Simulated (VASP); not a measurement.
# How biaxial strain in the (110) plane changes ZnSe (F-43m)

How do the elastic response and the band edges of ZnSe follow biaxial strain in the (110) plane?

Main program and level: VASP 6.6.1; LDA; plane waves and PAW (Zn, Se), in the first sound run; inputs show where later runs differ.

## 1. The starting structure

The structure is cubic, space group F-43m (No. 216). The conventional cell has a = 5.668 Å, b = 5.668 Å, c = 5.668 Å, α = 90.00°, β = 90.00°, γ = 90.00°. Zn has 4 Se at 2.45 Å nearest. Se has 4 Zn at 2.45 Å nearest. Farther neighbours and most contacts between anions are not listed.

As a file:

```
Zn Se
1.0
     0.00000    2.83400    2.83400
     2.83400    0.00000    2.83400
     2.83400    2.83400    0.00000
Zn Se
1 1
Direct
  0.00000 0.00000 0.00000
  0.25000 0.25000 0.25000
```

## 2. Relax the crystal, LDA

The series starts from the cell that this level prefers, so that zero strain is near zero stress.

This step took 2 runs in a row; the last is shown.

Level: LDA; plane waves and PAW (Zn, Se).

INCAR

```
SYSTEM = ZnSe
PREC = Accurate
ENCUT = 450
EDIFF = 1E-07
NELM = 120
ISMEAR = 0
SIGMA = 0.02
LREAL = .FALSE.
ALGO = Normal
GGA = CA
NBANDS = 15
LASPH = .TRUE.
LORBIT = 11
LWAVE = .FALSE.
LCHARG = .FALSE.
KPAR = 16
IBRION = 2
NSW = 40
ISIF = 3
EDIFFG = -0.005
POTIM = 0.4
```

POSCAR

```
ZnSe
1.0
    0.0000000000      2.7878715481      2.7878715481
    2.7878715481      0.0000000000      2.7878715481
    2.7878715481      2.7878715481      0.0000000000
Zn Se
1 1
Direct
    0.0000000000      0.0000000000      0.0000000000
    0.2500000000      0.2500000000      0.2500000000
```

KPOINTS

```
Automatic mesh
0
Gamma
9 9 9
0 0 0
```

The projector-augmented-wave data sets are Zn and Se (LDA family, release 64).

On the command line:

```sh
$ mpirun -np 16 vasp_std
```

What it wrote:

```text
[banner, memory and clock lines left out]
running   16 mpi-ranks, on    1 nodes
[...]
|                                                                             |
|           W    W    AA    RRRRR   N    N  II  N    N   GGGG   !!!           |
|           W    W   A  A   R    R  NN   N  II  NN   N  G    G  !!!           |
|           W    W  A    A  R    R  N N  N  II  N N  N  G       !!!           |
|           W WW W  AAAAAA  RRRRR   N  N N  II  N  N N  G  GGG   !            |
|           WW  WW  A    A  R   R   N   NN  II  N   NN  G    G                |
|           W    W  A    A  R    R  N    N  II  N    N   GGGG   !!!           |
|                                                                             |
|     For optimal performance we recommend to set                             |
|       NCORE = 2 up to number-of-cores-per-socket                            |
|     NCORE specifies how many cores store one orbital (NPAR=cpu/NCORE).      |
|     This setting can greatly improve the performance of VASP for DFT.       |
[...]
DAV:  11    -0.737219246220E+01    0.73456E-05   -0.15887E-05  1582   0.644E-02    0.445E-03
DAV:  12    -0.737219250258E+01   -0.40380E-07   -0.25748E-06  1246   0.119E-02    0.120E-03
DAV:  13    -0.737219252543E+01   -0.22853E-07   -0.85890E-08   826   0.260E-03
   1 F= -.73721925E+01 E0= -.73721925E+01  d E =-.737219E+01
[...]
N       E                     dE             d eps       ncg     rms          rms(c)
DAV:   1    -0.737226729213E+01   -0.74790E-04   -0.82086E-04  1295   0.589E-01    0.600E-02
DAV:   2    -0.737220458420E+01    0.62708E-04   -0.19879E-04  1302   0.390E-01    0.219E-02
DAV:   3    -0.737219692450E+01    0.76597E-05   -0.70831E-06  1177   0.297E-02    0.106E-02
DAV:   4    -0.737219484674E+01    0.20778E-05   -0.12279E-06  1344   0.156E-02    0.400E-03
DAV:   5    -0.737219458861E+01    0.25813E-06   -0.22738E-07   846   0.860E-03    0.361E-04
DAV:   6    -0.737219459503E+01   -0.64194E-08   -0.95845E-08   634   0.347E-03
   2 F= -.73721946E+01 E0= -.73721946E+01  d E =-.206959E-05
 trial-energy change:   -0.000002  1 .order   -0.000003   -0.000006    0.000000
 step:   0.8166(harm=  0.9417)  dis= 0.00000  next Energy=    -7.372195 (dE=-0.211E-05)
 reached required accuracy - stopping structural energy minimisation
```

It took 9.6 s on 16 MPI ranks of AMD EPYC 7R43, shared host; peak memory 2.3 GiB; 2.3 min of CPU time.

Lines that name or quote the potential files are left out of all logs, and their timing lines are given in words.

OUTCAR, selected parts (step 2):

```text
  Total        0.0006529      0.0006529      0.0006529      0.0000000      0.0000000      0.0000000
  in kB        0.0241528      0.0241528      0.0241528      0.0000000      0.0000000      0.0000000
  external PRESSURE =       0.0241528 kB  Pullay stress =       0.0000000 kB

 POSITION                                       TOTAL-FORCE (eV/Angst)
 -----------------------------------------------------------------------------------
      0.00000      0.00000      0.00000        -0.000000     -0.000000      0.000000
      1.39365      1.39365      1.39365         0.000000      0.000000     -0.000000
 -----------------------------------------------------------------------------------
    total drift:                                0.000001      0.000001      0.000001

  FREE ENERGIE OF THE ION-ELECTRON SYSTEM (eV)
  ---------------------------------------------------
  free  energy   TOTEN  =        -7.3721945950 eV

  energy  without entropy=       -7.3721945950  energy(sigma->0) =       -7.37219460

 reached required accuracy - stopping structural energy minimisation

[... 3 further parts left out ...]
[key lines of the parts left out:]
E-fermi :   2.0449
```

Numbers from this step:

| Item | Value |
| --- | --- |
| energy(sigma→0) of the program | -7.3722 eV |
| stress, compression positive | 0.00 along [110], 0.00 across it (mean), GPa |
| volume | 43.309 Å³ |
| ionic steps | 2 |

## 3. Strain along the normal, LDA

One member in full: the plane is strained by 1.5 %, and the strain along the normal is moved by secant steps until the normal stress is under 0.012 GPa or five steps are spent; the atoms relax at each step.

This step took 4 runs, each at a new trial strain with the atoms of the one before; the last is shown.

Level: LDA; plane waves and PAW (Zn, Se); cell typed or built by script.

Changes to INCAR since step 2:

```diff
@@ -15,7 +15,7 @@
 LCHARG = .FALSE.
-KPAR = 16
-IBRION = 2
-NSW = 40
-ISIF = 3
-EDIFFG = -0.005
-POTIM = 0.4
+KPAR = 4
+IBRION = 1
+NSW = 25
+ISIF = 2
+EDIFFG = -0.004
+POTIM = 0.3
```

POSCAR

```
ZnSe
1.0
   -0.0364459580      2.7926675900      2.8291135480
    2.7926675900     -0.0364459580      2.8291135480
    2.7562216320      2.7562216320      0.0000000000
Zn Se
1 1
Direct
    0.9977442220      0.9977442220      0.0022557780
    0.2522557780      0.2522557780      0.2477442220
```

KPOINTS is that of step 2.

On the command line:

```sh
$ mpirun -np 4 vasp_std
```

What it wrote:

```text
[banner, memory and clock lines left out]
running    4 mpi-ranks, on    1 nodes
[...]
LDA part: xc-table for (Slater(with rela. corr.)+CA(PZ))
 , standard interpolation
 POSCAR, INCAR and KPOINTS ok, starting setup
[...]
entering main loop
       N       E                     dE             d eps       ncg     rms          rms(c)
DAV:   1     0.814916021585E+02    0.81492E+02   -0.81774E+03  3750   0.125E+03
DAV:   2    -0.257585876244E+01   -0.84067E+02   -0.79650E+02  4135   0.245E+02
DAV:   3    -0.763368522825E+01   -0.50578E+01   -0.50379E+01  4597   0.614E+01
DAV:   4    -0.767453414129E+01   -0.40849E-01   -0.40844E-01  4415   0.596E+00
[...]
DAV:  11    -0.736475982696E+01    0.59224E-05   -0.13481E-05  5709   0.600E-02    0.399E-03
DAV:  12    -0.736475989053E+01   -0.63573E-07   -0.23283E-06  4478   0.110E-02    0.123E-03
DAV:  13    -0.736475990523E+01   -0.14696E-07   -0.87201E-08  3205   0.325E-03
   1 F= -.73647599E+01 E0= -.73647599E+01  d E =-.736476E+01
 BRION: g(F)=  0.338E-06 g(S)=  0.000E+00
 reached required accuracy - stopping structural energy minimisation
```

The job ended after 19 s (4 MPI ranks; peak memory 0.61 GiB).

From OUTCAR (step 3):

```text
  Total       -0.3049374     -0.3049374     -0.4513383      0.3039395      0.0000000      0.0000000
  in kB      -11.0732825    -11.0732825    -16.3895834     11.0370467      0.0000000      0.0000000
  external PRESSURE =     -12.8453828 kB  Pullay stress =       0.0000000 kB

 POSITION                                       TOTAL-FORCE (eV/Angst)
 -----------------------------------------------------------------------------------
      2.75622      2.75622      5.64546         0.000000      0.000000      0.002415
      1.37811      1.37811      1.42732        -0.000000     -0.000000     -0.002415
 -----------------------------------------------------------------------------------
    total drift:                                0.000001      0.000001     -0.000291

  FREE ENERGIE OF THE ION-ELECTRON SYSTEM (eV)
  ---------------------------------------------------
  free  energy   TOTEN  =        -7.3647599052 eV

  energy  without entropy=       -7.3647599052  energy(sigma->0) =       -7.36475991

[... 1 part as in an earlier step ...]

[... 3 further parts left out ...]
[key lines of the parts left out:]
E-fermi :   2.0339
```

Numbers from this step:

| Item | Value |
| --- | --- |
| energy(sigma→0) of the program | -7.3648 eV |
| stress, compression positive | 0.00 along [110], -1.92 across it (mean), GPa |
| ionic steps | 1 |

## 4. Band edges, HSE06

Short lines in KPOINTS_OPT sample the zone centre along and across the axis, for masses, and the other valleys.

Level: HSE06; plane waves and PAW (Zn, Se); cell typed or built by script.

INCAR

```
SYSTEM = ZnSe
PREC = Accurate
ENCUT = 450
EDIFF = 1E-06
NELM = 100
ISMEAR = 0
SIGMA = 0.02
LREAL = .FALSE.
ALGO = Normal
LHFCALC = .TRUE.
AEXX = 0.25
GGA = PE
HFSCREEN = 0.2
LASPH = .TRUE.
NBANDS = 14
PRECFOCK = Fast
LWAVE = .FALSE.
LCHARG = .FALSE.
KPAR = 4
```

POSCAR is that of step 3.

KPOINTS

```
Automatic mesh
0
Gamma
5 5 5
0 0 0
```

KPOINTS_OPT

```
Line mode
6
Line-mode
Reciprocal
  0.00000000   0.00000000   0.00000000
  0.01550920   0.01550920   0.03101839

  0.00000000   0.00000000   0.00000000
 -0.01591936   0.01591936   0.00000000

  0.31000000   0.31000000   0.00000000
  0.50000000   0.50000000   0.00000000

  0.00000000   0.31000000   0.31000000
  0.00000000   0.50000000   0.50000000

  0.45000000   0.45000000   0.45000000
  0.50000000   0.50000000   0.50000000

  0.45000000   0.00000000   0.00000000
  0.50000000   0.00000000   0.00000000

  0.42500000   0.42500000   0.00000000
  0.42470997   0.44722334   0.02193331

  0.50000000   0.50000000   0.50000000
  0.48408064   0.51591936   0.50000000
```

On the command line:

```sh
$ mpirun -np 4 vasp_std
```

What it wrote:

```text
[banner, memory and clock lines left out]
running    4 mpi-ranks, on    1 nodes
[...]
|                                                                             |
|               ----> ADVICE to this user running VASP <----                  |
|                                                                             |
|     You enforced a specific xc type in the INCAR file but a different       |
|     [... a line on the potential file left out ...]
|     I HOPE YOU KNOW WHAT YOU ARE DOING!                                     |
|                                                                             |

 LDA part: xc-table for (Slater+PW92), standard interpolation
 found WAVECAR, reading the header
 POSCAR, INCAR and KPOINTS ok, starting setup
[...]
reading WAVECAR
 the WAVECAR file was read successfully
 initial charge from wavefunction
 entering main loop
       N       E                     dE             d eps       ncg     rms          rms(c)
DAV:   1    -0.746809827713E+01   -0.74681E+01   -0.14127E+00   958   0.326E+01    0.290E+00
DAV:   2    -0.742270502251E+01    0.45393E-01   -0.28803E-01   894   0.117E+01    0.153E+00
DAV:   3    -0.742131532582E+01    0.13897E-02   -0.30452E-02   960   0.307E+00    0.963E-01
DAV:   4    -0.742049931638E+01    0.81601E-03   -0.26397E-03   798   0.680E-01    0.576E-01
[...]
DAV:   8    -0.742021960007E+01    0.61328E-05   -0.37841E-06   834   0.156E-02    0.550E-02
DAV:   9    -0.742021803444E+01    0.15656E-05   -0.13885E-06   838   0.952E-03    0.289E-02
DAV:  10    -0.742021763172E+01    0.40272E-06   -0.48232E-07   564   0.594E-03
   1 F= -.74202176E+01 E0= -.74202176E+01  d E =-.965873E-27
 Start KPOINTS_OPT (optional k-point list driver)
k-point batch [1-27\48]
       N       E                     dE             ncg
DAV:   1     0.596148150547E+03   -0.72686E+04      756
DAV:   2    -0.229600812451E+04   -0.28922E+04      798
DAV:   3    -0.251439451096E+04   -0.21839E+03      936
DAV:   4    -0.251869032401E+04   -0.42958E+01      888
DAV:   5    -0.251872045203E+04   -0.30128E-01      918
DAV:   6    -0.251872071249E+04   -0.26046E-03      888
DAV:   7    -0.251872071551E+04   -0.30205E-05      654
DAV:   8    -0.251872071569E+04   -0.17692E-06      660
k-point batch [28-48\48]
       N       E                     dE             ncg
DAV:   1     0.356621565570E+04   -0.10805E+05      588
DAV:   2     0.135680640452E+04   -0.22094E+04      600
DAV:   3     0.119957923715E+04   -0.15723E+03      768
DAV:   4     0.119679303738E+04   -0.27862E+01      708
DAV:   5     0.119677287910E+04   -0.20158E-01      714
DAV:   6     0.119677273455E+04   -0.14455E-03      714
DAV:   7     0.119677273306E+04   -0.14914E-05      534
DAV:   8     0.119677273297E+04   -0.93922E-07      534
```

Elapsed: 12 min, on 4 MPI ranks; peak memory 1 GiB; 46 min of CPU time.

OUTCAR, selected parts (step 4):

```text
  LATTYP: Found a body centered orthorhombic cell.
 ALAT       =     3.8978860129
 B/A-ratio  =     1.0264463188
 C/A-ratio  =     1.4516143051

 Subroutine GETGRP returns: Found  4 space group operations
 (whereof  4 operations were pure point group operations)

The static configuration has the point symmetry C_2v.

 Found     27 irreducible k-points:

   k-points           NKPTS =     27   k-points in BZ     NKDIM =    125   number of bands    NBANDS=     14

   dimension x,y,z NGX =    28 NGY =   28 NGZ =   28
   dimension x,y,z NGXF=    56 NGYF=   56 NGZF=   56

   ENCUT  =  450.0 eV  33.07 Ry    5.75 a.u.   6.88  6.88  6.74*2*pi/ulx,y,z

   NELECT =      18.0000    total number of electrons

  exchange ACFDT corr.  =         0.00000000  see jH, gK, PRB 81, 115126

 E-fermi :   1.6671

 k-point     1 :       0.0000    0.0000    0.0000
  band No.  band energies     occupation
    ...
      5      -6.5443      2.00000
      6      -6.5422      2.00000
      7       1.3504      2.00000
      8       1.3769      2.00000
      9       1.5216      2.00000
     10       3.9757      0.00000
     11       8.2206      0.00000
     12       8.4053      0.00000
     13       8.5714      0.00000
     14      12.8900      0.00000

 k-point     2 :       0.2000    0.0000    0.0000
  band No.  band energies     occupation
    ...
      5      -6.5459      2.00000
      6      -6.5436      2.00000
      7      -1.1736      2.00000
      8       0.9983      2.00000
      9       1.1634      2.00000
     10       5.3989      0.00000
     11       8.6725      0.00000
     12       8.9107      0.00000
     13       9.1093      0.00000
     14      12.9303      0.00000

 POSITION                                       TOTAL-FORCE (eV/Angst)
 -----------------------------------------------------------------------------------
      2.75622      2.75622      5.64546        -0.000000     -0.000000     -0.014980
      1.37811      1.37811      1.42732         0.000000      0.000000      0.014980
 -----------------------------------------------------------------------------------
    total drift:                                0.000001      0.000001     -0.000217

  FREE ENERGIE OF THE ION-ELECTRON SYSTEM (eV)
  ---------------------------------------------------
  free  energy   TOTEN  =        -7.4202176317 eV

  energy  without entropy=       -7.4202176317  energy(sigma->0) =       -7.42021763

[... 1 part as in an earlier step ...]

[... 7 further parts left out ...]
```

This run gave:

```
energy(sigma→0) of the program : -7.4202 eV
```

## 5. All members

Hybrid runs start from orbitals of a short LDA run, not shown.

Runs beyond LDA use the data sets made with LDA; this shifts their levels slightly, and their total energies have another zero.

The other members went through these steps as far as the tables show, with the same cutoff and, step by step, the same mesh; 46 runs are not shown. The session took 9.0 core hours (wall time by ranks) on a shared machine.

| in-plane strain (%) | strain along the normal (%) | in-plane stress, tension positive (GPa) | energy above the unstrained row (meV/atom) | gap on the mesh, LDA (eV) |
| --- | --- | --- | --- | --- |
| -2.000 | 1.677 | -2.666 | 7.466 | 1.258 |
| -1.500 | 1.239 | -1.996 | 4.255 | 1.268 |
| -1.000 | 0.823 | -1.313 | 1.941 | 1.272 |
| -0.500 | 0.403 | -0.654 | 0.521 | 1.275 |
| 0 | 0.000 | -0.004 | 0.000 | 1.274 |
| 0.500 | -0.378 | 0.648 | 0.359 | 1.213 |
| 1.000 | -0.761 | 1.287 | 1.596 | 1.151 |
| 1.500 | -1.115 | 1.925 | 3.701 | 1.087 |
| 2.000 | -1.460 | 2.550 | 6.667 | 1.022 |

Slopes at zero strain, from cubics through all rows: strain ratio -0.789, stress over strain 130 GPa.

Band edges at HSE06, counted from the valence-band top at Γ, with one row partly withheld:

| in-plane strain (%) | gap (eV) | conduction band at Γ (eV) | Δ or X valley along z (eV) | Δ or X valley along x (eV) | L valley along [111] (eV) | L valley along [-111] (eV) | second valence level below the top (eV) | third valence level below the top (eV) |
| --- | --- | --- | --- | --- | --- | --- | --- | --- |
| -2.000 | 2.640 | 2.640 | 3.426 | 3.636 | 3.881 | 3.549 | 0.067 | 0.248 |
| -1.500 | ? | ? | 3.533 | 3.671 | 3.855 | 3.613 | 0.046 | 0.184 |
| -1.000 | 2.656 | 2.656 | 3.626 | 3.704 | 3.829 | 3.671 | 0.029 | 0.123 |
| -0.500 | 2.658 | 2.658 | 3.706 | 3.736 | 3.803 | 3.727 | 0.014 | 0.061 |
| 0 | 2.656 | 2.656 | 3.768 | 3.768 | 3.778 | 3.778 | 0.000 | 0.000 |
| 0.500 | 2.591 | 2.591 | 3.755 | 3.740 | 3.695 | 3.765 | 0.048 | 0.059 |
| 1.000 | 2.523 | 2.523 | 3.728 | 3.712 | 3.612 | 3.750 | 0.097 | 0.117 |
| 1.500 | 2.454 | 2.454 | 3.693 | 3.685 | 3.532 | 3.731 | 0.145 | 0.171 |
| 2.000 | 2.382 | 2.383 | 3.650 | 3.658 | 3.454 | 3.710 | 0.194 | 0.225 |

Conduction masses, in electron masses:

| in-plane strain (%) | conduction mass at Γ, along the axis | conduction mass at Γ, across it |
| --- | --- | --- |
| -2.000 | 0.131 | 0.153 |
| -1.500 | 0.132 | 0.149 |
| -1.000 | 0.134 | 0.146 |
| -0.500 | 0.136 | 0.141 |
| 0 | 0.139 | 0.139 |
| 0.500 | 0.139 | 0.135 |
| 1.000 | 0.142 | 0.132 |
| 1.500 | 0.143 | 0.130 |
| 2.000 | 0.144 | 0.126 |

## 6. A fit to the known rows

The quantity to fit is the conduction level at Γ above the mean of the three top valence levels at HSE06: 2.745, 2.707, 2.683, 2.656, 2.626, 2.594, 2.559, 2.522 eV in the rows shown.

A least-squares parabola through the 8 rows shown, with e the strain in %: E = − 0.005669 e² − 0.05586 e + 2.656 (eV), r.m.s. residual 3.6e-4 eV.

At e = -1.5 this predicts 2.7273 eV.

## 7. Prediction against calculation

The calculation gives 2.7278 eV, so the prediction is 0.0005 eV too low.

## 8. Summary of results

| Property | Result |
| --- | --- |
| ratio of normal to in-plane strain | -0.789 |
| biaxial modulus | 130 GPa |
| gap of the unstrained cell, HSE06 | 2.66 eV |
| slope at zero strain of the conduction level at Γ above the mean of the three top valence levels, HSE06 | -56 meV per % |
| error of the predicted row | -0.5 meV |

As a check, the curvature of the energy gives 131 GPa for the same modulus (energy per volume = M × strain²), 1 % from the slope of the stress. At HSE06 the lowest conduction valley is Γ throughout, and the gap runs between 2.38 and 2.66 eV. Hole masses are left out throughout, since the top bands are degenerate or cross in many series; of conduction masses, those of the Γ, L and (for Si and Ge under (001) strain) Δ valleys are kept where they change by under an eighth between rows. HSE06 ran on a coarser mesh than the semilocal levels. Spin-orbit coupling is left out at HSE06, so the valence splittings there lack it. Δ or X levels are the lowest on their line, refined by a parabola unless they lie at X; the gap is read from all points sampled and can differ from the lowest valley by some meV, or by tens of meV where strain moves the valence top off Γ. Temperature, zero-point motion and excitons are left out.

[Lines on the potential files, build, host, timing and source positions are cut from VASP's logs without a mark.]

[Logs are printed without paths, hosts, clocks, repeated set-up lines and the standing remarks that a program may print on its own settings, such as how far it seeks lower states.]

[Hosts, paths, dates, database ids (printed as entryN), source tags and the programs' standing remarks are cut or masked in the printed files.]

[In band tables of VASP the shares of atoms and orbitals are scaled to a sum of 1 inside the atoms' spheres.]
